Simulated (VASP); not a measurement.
```
WSe2
1.0
    3.31725     0.00000     0.00000
   -1.65863     2.87282     0.00000
    0.00000     0.00000    27.20918
W Se
2 4
Direct
  0.66667   0.33333   0.37453
  0.33333   0.66667   0.62547
  0.33333   0.66667   0.43927
  0.33333   0.66667   0.30979
  0.66667   0.33333   0.69021
  0.66667   0.33333   0.56073
```

Level of theory: r2SCAN meta-GGA, VASP's PBE PAW potentials (set 64) (plane waves; VASP). Run with PREC = Normal, EDIFF = 1E-5, 400 eV cut-off, 12×12×1 Γ-centred mesh, Gaussian smearing of 0.050 eV, potentials W_sv Se.

**Question.** The ions and cell shape at fixed volume are relaxed. Give the cell that the relaxation ends in.

**Answer.** 
```
WSe2
1.0
    3.31698     0.00000     0.00000
   -1.65849     2.87259     0.00000
    0.00000     0.00000    27.21360
W Se
2 4
Direct
  0.66667   0.33333   0.37432
  0.33333   0.66667   0.62568
  0.33333   0.66667   0.43545
  0.33333   0.66667   0.31325
  0.66667   0.33333   0.68675
  0.66667   0.33333   0.56455
```

**Question.** How much energy does the relaxation gain?

**Answer.** The energy (σ→0) changes by -60.1 meV/atom, in 11 ionic steps.

The cell is a sheet with vacuum, built from WSe2 (2H layered).
